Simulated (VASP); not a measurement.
Calculation: PBEsol GGA, VASP's PBE PAW potentials (set 64) (plane waves; VASP).

VASP ran on this input.

### POSCAR
```
MoSe2
1
    1.5557749574    -2.6946828096     0.0000000000
    1.5557749574     2.6946828096     0.0000000000
    0.0000000000     0.0000000000    11.6664032416
Mo Se
2 4
Direct
  0.3333330000   0.6666670000   0.2500000000
  0.6666670000   0.3333330000   0.7500000000
  0.3333330000   0.6666670000   0.8944064583
  0.6666670000   0.3333330000   0.3944064583
  0.6666670000   0.3333330000   0.1055935417
  0.3333330000   0.6666670000   0.6055935417
```

**INCAR**
```
IBRION  =  2   ! conjugate gradients
EDIFFG  =  -0.02   ! ionic stop
ISIF  =  3
ISMEAR  =  0
NELM  =  100   ! most electronic steps
SIGMA  =  0.05   ! width (eV)
EDIFF  =  1E-6   ! SCF stop (eV)
ENCUT  =  500   ! plane-wave cut-off (eV)
NSW  =  40   ! most ionic steps
SYSTEM  =  MoSe2
LASPH  =  T
LMAXMIX  =  4   ! l cut-off of mixed one-centre charges
ALGO  =  Normal   ! blocked Davidson
PSTRESS  =  300   ! kbar
LCHARG  =  F
LWAVE  =  F
GGA  =  PS   ! PBEsol
LREAL  =  F
PREC  =  Accurate
```

**KPOINTS**
```
Regular mesh
0
gamma
 8 8 2
0 0 0
```

POTCAR, in this order: Mo_sv Se (PBE.64 set). Program: vasp_std.

The resulting files:

### OSZICAR
```
...
DAV:   3    -0.434656070246E+02   -0.24413E+02   -0.24228E+02  1580   0.779E+01
DAV:   4    -0.439309816225E+02   -0.46537E+00   -0.46377E+00  1481   0.102E+01
DAV:   5    -0.439395640369E+02   -0.85824E-02   -0.85794E-02  1576   0.125E+00    0.328E+01
DAV:   6    -0.426514099384E+02    0.12882E+01   -0.89017E+00  1438   0.169E+01    0.100E+01
DAV:   7    -0.425217893121E+02    0.12962E+00   -0.61138E+00  1382   0.111E+01    0.753E+00
DAV:   8    -0.422033900872E+02    0.31840E+00   -0.15925E+00  1517   0.646E+00    0.194E+00
DAV:   9    -0.422085397674E+02   -0.51497E-02   -0.92952E-02  1512   0.147E+00    0.110E+00
DAV:  10    -0.422040581501E+02    0.44816E-02   -0.27639E-02  1521   0.101E+00    0.121E-01
DAV:  11    -0.422041191629E+02   -0.61013E-04   -0.79927E-04  1473   0.163E-01    0.379E-02
DAV:  12    -0.422040994059E+02    0.19757E-04   -0.12845E-04  1535   0.649E-02    0.174E-02
DAV:  13    -0.422041012414E+02   -0.18355E-05   -0.10240E-05  1369   0.156E-02    0.623E-03
DAV:  14    -0.422041012268E+02    0.14599E-07   -0.13489E-06   988   0.648E-03
   1 F= -.23888040E+02 E0= -.23888031E+02  d E =-.238880E+02
       N       E                     dE             d eps       ncg     rms          rms(c)
DAV:   1    -0.484199757599E+02   -0.62159E+01   -0.25996E+02  1310   0.131E+02    0.518E+01
DAV:   2    -0.401908026213E+02    0.82292E+01   -0.39909E+01  1328   0.463E+01    0.741E+00
DAV:   3    -0.389791566136E+02    0.12116E+01   -0.57026E+00  1351   0.118E+01    0.374E+00
DAV:   4    -0.387384904019E+02    0.24067E+00   -0.13173E+00  1342   0.775E+00    0.421E+00
DAV:   5    -0.387116323440E+02    0.26858E-01   -0.13567E-01  1422   0.234E+00    0.235E+00
DAV:   6    -0.387127735672E+02   -0.11412E-02   -0.31723E-02  1392   0.802E-01    0.236E-01
DAV:   7    -0.387122755911E+02    0.49798E-03   -0.63743E-03  1416   0.520E-01    0.147E-01
DAV:   8    -0.387121927031E+02    0.82888E-04   -0.43873E-04  1439   0.114E-01    0.655E-02
DAV:   9    -0.387121909769E+02    0.17262E-05   -0.34665E-05  1470   0.376E-02    0.125E-02
DAV:  10    -0.387121900180E+02    0.95886E-06   -0.54097E-06  1325   0.109E-02
   2 F= -.22954911E+02 E0= -.22953535E+02  d E =0.933129E+00
       N       E                     dE             d eps       ncg     rms          rms(c)
DAV:   1    -0.479323445132E+02   -0.92202E+01   -0.15423E+02  1282   0.104E+02    0.255E+01
DAV:   2    -0.442238623518E+02    0.37085E+01   -0.64325E+01  1438   0.482E+01    0.896E+00
DAV:   3    -0.418238694838E+02    0.24000E+01   -0.16522E+01  1369   0.179E+01    0.573E+00
DAV:   4    -0.416687600314E+02    0.15511E+00   -0.11726E+00  1275   0.669E+00    0.116E+00
DAV:   5    -0.416457713166E+02    0.22989E-01   -0.23532E-01  1412   0.245E+00    0.876E-01
DAV:   6    -0.416463468096E+02   -0.57549E-03   -0.24511E-02  1533   0.906E-01    0.321E-01
DAV:   7    -0.416467432664E+02   -0.39646E-03   -0.23633E-03  1361   0.307E-01    0.177E-01
DAV:   8    -0.416467203067E+02    0.22960E-04   -0.65364E-04  1484   0.137E-01    0.543E-02
DAV:   9    -0.416467211160E+02   -0.80932E-06   -0.70777E-05  1482   0.399E-02    0.104E-02
DAV:  10    -0.416467198336E+02    0.12824E-05   -0.13563E-05  1314   0.183E-02    0.660E-03
DAV:  11    -0.416467201563E+02   -0.32270E-06   -0.82955E-07   802   0.579E-03
   3 F= -.24008694E+02 E0= -.24008425E+02  d E =-.120654E+00
       N       E                     dE             d eps       ncg     rms          rms(c)
DAV:   1    -0.416235501939E+02    0.23170E-01   -0.22734E-02  1289   0.123E+00    0.388E-01
DAV:   2    -0.416228788476E+02    0.67135E-03   -0.60399E-03  1409   0.494E-01    0.838E-02
DAV:   3    -0.416226944006E+02    0.18445E-03   -0.17295E-03  1376   0.176E-01    0.511E-02
DAV:   4    -0.416226525944E+02    0.41806E-04   -0.23108E-04  1393   0.952E-02    0.203E-02
DAV:   5    -0.416226547548E+02   -0.21603E-05   -0.23634E-05  1512   0.284E-02    0.249E-02
DAV:   6    -0.416226559450E+02   -0.11903E-05   -0.75279E-06  1227   0.133E-02    0.381E-03
DAV:   7    -0.416226557540E+02    0.19104E-06   -0.10374E-06   655   0.758E-03
   4 F= -.24008886E+02 E0= -.24008592E+02  d E =-.120845E+00
       N       E                     dE             d eps       ncg     rms          rms(c)
DAV:   1    -0.415293723369E+02    0.93284E-01   -0.47895E+00  1333   0.144E+01    0.220E+00
DAV:   2    -0.414618833133E+02    0.67489E-01   -0.38896E-01  1358   0.412E+00    0.999E-01
DAV:   3    -0.414485054926E+02    0.13378E-01   -0.52784E-02  1595   0.105E+00    0.614E-01
DAV:   4    -0.414458797257E+02    0.26258E-02   -0.19202E-02  1475   0.857E-01    0.640E-01
DAV:   5    -0.414452072767E+02    0.67245E-03   -0.53722E-03  1475   0.335E-01    0.807E-02
DAV:   6    -0.414451427891E+02    0.64488E-04   -0.77883E-04  1418   0.181E-01    0.298E-02
DAV:   7    -0.414451367330E+02    0.60561E-05   -0.52531E-05  1437   0.366E-02    0.145E-02
DAV:   8    -0.414451363938E+02    0.33923E-06   -0.52788E-06  1281   0.131E-02
   5 F= -.24047681E+02 E0= -.24047090E+02  d E =-.387951E-01
       N       E                     dE             d eps       ncg     rms          rms(c)
DAV:   1    -0.414372698612E+02    0.78669E-02   -0.66970E-03  1347   0.540E-01    0.821E-02
DAV:   2    -0.414371745986E+02    0.95263E-04   -0.56409E-04  1365   0.157E-01    0.377E-02
DAV:   3    -0.414371553175E+02    0.19281E-04   -0.79073E-05  1564   0.405E-02    0.220E-02
DAV:   4    -0.414371514487E+02    0.38688E-05   -0.26359E-05  1460   0.321E-02    0.227E-02
DAV:   5    -0.414371512984E+02    0.15031E-06   -0.57307E-06  1211   0.113E-02
   6 F= -.24047731E+02 E0= -.24047122E+02  d E =-.388450E-01
       N       E                     dE             d eps       ncg     rms          rms(c)
DAV:   1    -0.414320882023E+02    0.50632E-02   -0.77095E-01  1247   0.573E+00    0.719E-01
DAV:   2    -0.414233131247E+02    0.87751E-02   -0.95220E-02  1560   0.166E+00    0.463E-01
DAV:   3    -0.414200842845E+02    0.32288E-02   -0.16394E-02  1389   0.654E-01    0.177E-01
DAV:   4    -0.414193174701E+02    0.76681E-03   -0.32935E-03  1404   0.328E-01    0.680E-02
DAV:   5    -0.414193145370E+02    0.29331E-05   -0.17989E-04  1387   0.756E-02    0.265E-02
DAV:   6    -0.414193119012E+02    0.26358E-05   -0.20239E-05  1507   0.230E-02    0.166E-02
DAV:   7    -0.414193120093E+02   -0.10809E-06   -0.12032E-06   788   0.697E-03
   7 F= -.24052826E+02 E0= -.24051515E+02  d E =-.509565E-02
       N       E                     dE             d eps       ncg     rms          rms(c)
DAV:   1    -0.414099935674E+02    0.93183E-02   -0.11395E+00  1254   0.698E+00    0.878E-01
DAV:   2    -0.413967997945E+02    0.13194E-01   -0.13660E-01  1537   0.201E+00    0.546E-01
DAV:   3    -0.413923253390E+02    0.44745E-02   -0.21672E-02  1405   0.763E-01    0.208E-01
DAV:   4    -0.413912747354E+02    0.10506E-02   -0.42943E-03  1411   0.377E-01    0.775E-02
DAV:   5    -0.413912674334E+02    0.73020E-05   -0.25855E-04  1426   0.936E-02    0.384E-02
DAV:   6    -0.413912652521E+02    0.21813E-05   -0.15298E-05  1449   0.213E-02    0.235E-02
DAV:   7    -0.413912651766E+02    0.75497E-07   -0.35150E-06  1107   0.104E-02
   8 F= -.24053463E+02 E0= -.24052179E+02  d E =-.573216E-02
       N       E                     dE             d eps       ncg     rms          rms(c)
DAV:   1    -0.414089381954E+02   -0.17673E-01   -0.23179E-01  1247   0.316E+00    0.399E-01
DAV:   2    -0.414061283465E+02    0.28098E-02   -0.28571E-02  1568   0.926E-01    0.256E-01
DAV:   3    -0.414051726632E+02    0.95568E-03   -0.45941E-03  1380   0.349E-01    0.982E-02
DAV:   4    -0.414049320656E+02    0.24060E-03   -0.10124E-03  1397   0.183E-01    0.359E-02
DAV:   5    -0.414049311034E+02    0.96214E-06   -0.55232E-05  1401   0.417E-02    0.151E-02
DAV:   6    -0.414049301943E+02    0.90914E-06   -0.52057E-06  1216   0.116E-02
   9 F= -.24054059E+02 E0= -.24052697E+02  d E =-.632867E-02
```

File OUTCAR:
```
------------------------ aborting loop because EDIFF is reached ----------------------------------------
  FORCE on cell =-STRESS in cart. coord.  units (eV):
  Direction    XX          YY          ZZ          XY          YZ          ZX
  --------------------------------------------------------------------------------------
  Total       17.3344747     17.3345125     17.3224795      0.0000000     -0.0000000     -0.0000000
  in kB      299.7165090    299.7171628    299.5091109      0.0000000     -0.0000000     -0.0000000
  external PRESSURE =      -0.3524057 kB  Pullay stress =     300.0000000 kB
  volume of cell :       92.66
      direct lattice vectors                 reciprocal lattice vectors
     1.529551464 -2.649263738  0.000000000     0.326893218 -0.188731681 -0.000000000
     1.529551464  2.649263738 -0.000000000     0.326893218  0.188731681 -0.000000000
     0.000000000 -0.000000000 11.433819106     0.000000000  0.000000000  0.087459841
  FREE ENERGIE OF THE ION-ELECTRON SYSTEM (eV)
  ---------------------------------------------------
  free  energy   TOTEN  =       -41.4049301943 eV

  energy  without entropy=      -41.4022057511  energy(sigma->0) =      -41.40356797
  enthalpy is  TOTEN    =       -24.0540594679 eV   P V=       17.3508707264

 reached required accuracy - stopping structural energy minimisation
```
(Selected blocks of OUTCAR.)

### CONTCAR
```
MoSe2
   1.00000000000000
     1.5295514639680652   -2.6492637379604274    0.0000000000000000
     1.5295514639680652    2.6492637379604274   -0.0000000000000000
     0.0000000000000000   -0.0000000000000000   11.4338191056884870
  Mo              Se
     2     4
Direct
     0.3333330000000032    0.6666669999999968    0.2500000000000000
     0.6666669999999968    0.3333330000000032    0.7500000000000000
     0.3333330000000032    0.6666669999999968    0.8975277503128928
     0.6666669999999968    0.3333330000000032    0.3975277503128927
     0.6666669999999968    0.3333330000000032    0.1024722496871073
     0.3333330000000032    0.6666669999999968    0.6024722496871072
```

Energy and stress use the plane-wave basis of the starting cell. Without a dispersion term in the relaxation, distances and binding between the weakly bound layers, chains or molecules are unreliable, and so is what depends on them.

The compound is MoSe2 in the 2H layered structure. This run relaxes it under an external pressure of 30 GPa. Symmetry was kept, so distortions that lower it aren't found.
